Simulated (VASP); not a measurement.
Computed with PBE GGA, VASP's PBE PAW potentials (set 64) (plane waves; VASP 6.6.1).

VASP ran on this input.

KPOINTS:
```
Automatic mesh
0
Gamma
  1 1 1
0 0 0
```

**POSCAR**
```
Ga31SnAs31
1
   11.5222104212     0.0000000000     0.0000000000
    0.0000000000    11.5222104212     0.0000000000
    0.0000000000     0.0000000000    11.5222104212
Ga As Sn
31 31 1
Direct
  0.4975973983   0.0009359202   0.0009326462
  0.7492937634   0.2507497541   0.9973731501
  0.7495934958   0.9973775308   0.2509241846
  0.0006432588   0.9995844271   0.9995554852
  0.2496509139   0.2488452528   0.0010864024
  0.5006828398   0.4992907017   0.9985758283
  0.7513005160   0.7505928852   0.0007614973
  0.2495653119   0.0008916191   0.2487669904
  0.4916706881   0.2417786762   0.2419532027
  0.7595784452   0.5097286818   0.2405383777
  0.5006337212   0.9985090622   0.4994496773
  0.7575561032   0.2423666559   0.5083194722
  0.7512195915   0.0009336048   0.7504066155
  0.9994824282   0.5026614832   0.0007855114
  0.2491943464   0.7509352354   0.0000392958
  0.0024910001   0.2505274161   0.2510349323
  0.2478283547   0.5016582731   0.2504968654
  0.4984248128   0.7523207402   0.2505540441
  0.9993081412   0.0007179514   0.5027712933
  0.2477530591   0.2503464981   0.5016003840
  0.7496353438   0.7523493309   0.5016863161
  0.2492251632   0.9999800489   0.7510331467
  0.4983805826   0.2503155921   0.7522393274
  0.7498075029   0.5015005114   0.7523982058
  0.9992776988   0.7505823481   0.2488194332
  0.0015777255   0.4992384834   0.4995289541
  0.2495944097   0.7504066214   0.5034629504
  0.9992164163   0.2488095651   0.7504412780
  0.2495927690   0.5034099970   0.7505087941
  0.4966700863   0.7504087328   0.7504856193
  0.0000894982   0.7508871200   0.7509673477
  0.6282904034   0.1246009342   0.1247649306
  0.8756813088   0.3718288852   0.1244804106
  0.8752127127   0.1247710744   0.3725597611
  0.1245353658   0.1249364211   0.1249615437
  0.3744555084   0.3778050434   0.1254171440
  0.6223398584   0.6257560883   0.1252095165
  0.8752229108   0.8755400619   0.1248513665
  0.3744236679   0.1251857770   0.3776948258
  0.8749246420   0.6257036256   0.3777854188
  0.6222840987   0.1252251459   0.6256718384
  0.8747481725   0.3776407472   0.6256802848
  0.8751938725   0.1248855929   0.8754623436
  0.1245067972   0.6257191568   0.1250498079
  0.3744152783   0.8756447104   0.1250517110
  0.1255069664   0.3752993634   0.3753328514
  0.3721612920   0.6279079439   0.3721401038
  0.6247482253   0.8745125344   0.3753120509
  0.1245251679   0.1250236575   0.6257764156
  0.3720651440   0.3721526849   0.6279457601
  0.6280534211   0.6279445965   0.6280991755
  0.8750476764   0.8756038654   0.6257623679
  0.3744037691   0.1250882637   0.8757032702
  0.6246560137   0.3752979449   0.8745186937
  0.8750294591   0.6256385964   0.8756411684
  0.1246350306   0.8754596719   0.3761067233
  0.1238177903   0.6254029661   0.6254671856
  0.3746332570   0.8761922375   0.6254385846
  0.1246584209   0.3759661588   0.8754057549
  0.3747080817   0.6253779587   0.8763121847
  0.6239771247   0.8754905143   0.8753802844
  0.1249267622   0.8751330185   0.8751617328
  0.5226544146   0.4775270380   0.4776995595
```

### INCAR
```
! general
SYSTEM    =Ga31SnAs31
PREC      =Normal
ENCUT     =400
LREAL     =Auto
LASPH     =.TRUE.
ISYM      =0
NELECT    =254.0

! electronic loop
EDIFF     =1E-6
NELM      =100
NELMIN    =4
ALGO      =Fast
LMAXMIX   =4

! smearing
ISMEAR    =0
SIGMA     =0.05

! functional
GGA       =PE

! spin
ISPIN     =2
MAGMOM    =63*0.0317
NUPDOWN   =2

! output
LWAVE     =.FALSE.
LCHARG    =.FALSE.
LORBIT    =11

! other
LHYPERFINE=.TRUE.
```

POTCAR, in this order: Ga As Sn (PBE.64 set). Program: vasp_gam. Read from the step before: WAVECAR.

The cell is charged, with a uniform compensating background. NUPDOWN holds it in a triplet, which need not be the ground state: the highest filled spin-up level lies above the lowest empty spin-down level.  The supercell is sampled at Γ alone, which is coarse: total energies, pressure and levels can be off, energies of defects by several tenths of an eV.

Task: Estimate the energy per atom (σ→0).

Result: 
* **energy per atom (σ→0)**: -3.931 eV/atom

File OSZICAR:
```
       N       E                     dE             d eps       ncg     rms          rms(c)
DAV:   1    -0.247650424695E+03   -0.24765E+03   -0.26980E-05   768   0.103E-02    0.402E-03
RMM:   2    -0.247650423918E+03    0.77667E-06   -0.42920E-06   545   0.351E-03    0.163E-03
RMM:   3    -0.247650423782E+03    0.13633E-06   -0.20729E-06   520   0.177E-03    0.947E-04
RMM:   4    -0.247650423810E+03   -0.28276E-07   -0.30475E-07   285   0.827E-04
   1 F= -.24765042E+03 E0= -.24763633E+03  d E =-.281973E-01  mag=     2.0000
```

The cell is a supercell with a defect, built from GaAs (zinc blende): Sn_Ga-vac_As, charge -2.
